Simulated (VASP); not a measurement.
Energy against volume of HgSe (zinc blende). Level of theory: optB88-vdW, VASP's PBE PAW potentials (set 64) (plane waves; VASP). Numerical set-up: 520 eV cut-off, 10×10×10 Γ-centred mesh, first-order Methfessel-Paxton smearing of 0.10 eV, potentials Hg Se.

| V (Å³/atom) | E (eV/atom) |
|---|---|
| 28.768 | 0.19988 |
| 29.686 | 0.18632 |
| 30.604 | 0.18204 |
| 31.522 | 0.18552 |

Fit these four points and predict the energy of the run at 32.440 Å³/atom.

A cubic in V^(−2/3), the third-order Birch-Murnaghan form, passes through the four points with V0 = 30.62 Å³/atom and B0 = 45 GPa, and gives 0.1955 eV/atom there. The run gave 0.1954 eV/atom, -0.0 meV/atom from the fit; all five points give B0 = 45 GPa.

The compound is HgSe in the zinc blende structure. It was relaxed first, which changed the volume by +9 %.
